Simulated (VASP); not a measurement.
## MgCl2 (strained fluorite): one PBE single-point calculation in two programs

```cif
data_structure
_symmetry_space_group_name_H-M 'P 1'
_symmetry_Int_Tables_number 1
_cell_length_a 4.4234
_cell_length_b 4.4234
_cell_length_c 4.4780
_cell_angle_alpha 59.591
_cell_angle_beta 59.591
_cell_angle_gamma 60.817
_cell_volume 61.94
loop_
_atom_site_label
_atom_site_type_symbol
_atom_site_fract_x
_atom_site_fract_y
_atom_site_fract_z
_atom_site_occupancy
Mg1 Mg 0.00000 0.00000 0.00000 1
Cl1 Cl 0.25000 0.25000 0.25000 1
Cl2 Cl 0.75000 0.75000 0.75000 1
```

The two codes use different PAW datasets and cutoffs. VASP's cell holds 16 valence electrons and the unnamed code's 24. The unnamed code's stress includes a Pulay correction; VASP's doesn't.

Cutoffs: 520 eV in VASP, 420 eV in the unnamed code. k meshes: 8×8×8 and 8×8×8.

```json
{"": "gap between bands v and c", "VASP": "3.26 eV", "unnamed code": "3.28 eV"}
{"": "least direct gap", "VASP": "3.54 eV", "unnamed code": "3.54 eV"}
{"": "pressure", "VASP": "2.1 GPa", "unnamed code": "2.3 GPa"}
```

Band v is the last that the valence electrons fill when counted band by band, and c is the next. Levels in eV from the top of v, the unnamed code:

```json
{"point": "Γ", "v−1": "-1.21", "v": "-0.88", "c": "3.28", "c+1": "5.75"}
{"point": "X", "v−1": "-0.42", "v": "-0.22", "c": "3.70", "c+1": "6.93"}
{"point": "K", "v−1": "-1.13", "v": "-0.13", "c": "4.46", "c+1": "7.82"}
{"point": "L", "v−1": "-2.43", "v": "-2.39", "c": "5.62", "c+1": "7.89"}
{"point": "W", "v−1": "-0.46", "v": "-0.21", "c": "4.89", "c+1": "6.71"}
```

VASP:

```tsv
point	v−1	v	c	c+1
Γ	-1.21	-0.89	3.26	5.78
X	-0.42	-0.21	3.69	6.94
K	-1.13	-0.13	4.46	7.85
L	-2.43	-2.39	5.60	7.91
W	-0.46	-0.21	4.88	6.75
```

The PBE single point behind this (3 atoms in its input) took 23 s of wall time on one MPI rank of Intel Xeon 6975P-C. Launch command: `mpirun -np 1 vasp_std`. The host was shared, so the time is rough.
